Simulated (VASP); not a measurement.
A cell of HfO2 (fluorite) near equilibrium:

```yaml
crystal:
  lattice:
    - [0.00000, 2.51046, 2.51046]
    - [2.51046, 0.00000, 2.51046]
    - [2.51046, 2.51046, 0.00000]
  atoms:
    - { symbol: Hf, position: [0.00000, 0.00000, 0.00000] }
    - { symbol: O, position: [0.25000, 0.25000, 0.25000] }
    - { symbol: O, position: [0.75000, 0.75000, 0.75000] }
```

Level of theory: PBEsol GGA, VASP's PBE PAW potentials (set 64) (plane waves; VASP).

Unless said otherwise, spin-orbit coupling is left out, though it shifts the bands of the heavy elements here.

| run | ΔE (meV/atom) | σxx | σyy | σzz | largest shear component, with its sign (GPa) | largest force (eV/Å) | gap (eV) |
|---|---|---|---|---|---|---|---|
| as it is | 0.0 | -0.34 | -0.34 | -0.34 | 0.00 | 0.000 | 3.75 |
| after one change | 0.9 | -0.28 | -0.29 | -0.28 | -1.47 | 0.002 | 3.75 |
Stress is in GPa, positive when the cell is compressed; gaps are those on the k-mesh, and 0.00 means metallic.

Task: Name the change that produced these shifts.
A) biaxial strain of +3.0 % in the xz plane
B) uniaxial strain of +3.0 % along y
C) shear strain γ_xz = +2.0 % with the ions relaxed
D) atom 2 (O) moved by 0.100 Å along y

Result: C, shear strain γ_xz = +2.0 % with the ions relaxed

The compound is HfO2 in the fluorite structure, the high-temperature cubic form, which is unstable at 0 K; the monoclinic form is the stable one.
